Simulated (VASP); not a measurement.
Calculation: revPBE GGA, VASP's PBE PAW potentials (set 64) (plane waves; VASP 6.6.1).

Input for VASP

### KPOINTS
```
Automatic mesh
0
Gamma
7 7 7
0 0 0
```

**INCAR**
```
LASPH = .TRUE.   ! aspherical one-centre terms
ISIF = 2
PREC = Accurate
LMAXMIX = 4   ! l cut-off of mixed one-centre charges
ISMEAR = 0   ! Gaussian
ENCUT = 520
SYSTEM = TlCl
LREAL = .FALSE.   ! projection in real space or not
ALGO = Normal
LWAVE = .FALSE.
SIGMA = 0.05
EDIFF = 1E-7   ! SCF stop (eV)
LCHARG = .FALSE.
NELM = 100   ! most electronic steps
GGA = RE   ! revPBE
```

**POSCAR**
```
TlCl
1
    4.0392340565     0.0000000000     0.0000000000
    0.0000000000     4.0392340565     0.0000000000
    0.0000000000     0.0000000000     4.0392340565
Tl Cl
1 1
Direct
  0.0000000000   0.0000000000   0.0000000000
  0.5000000000   0.5000000000   0.5000000000
```

POTCAR, in this order: Tl_d Cl (PBE.64 set). Program: vasp_std.

Problem. What will the output report for the number of irreducible k-points (NKPTS), largest plane-wave count, number of space-group operations, FFT grid (NGX, NGY, NGZ)?

Solution. 
- number of irreducible k-points (NKPTS) = 20
- largest plane-wave count = 1800
- number of space-group operations = 48
- FFT grid (NGX, NGY, NGZ) = 30 × 30 × 30

The compound is TlCl in the CsCl type structure. This cell is one point of a volume scan, at 1.03 of the reference volume.
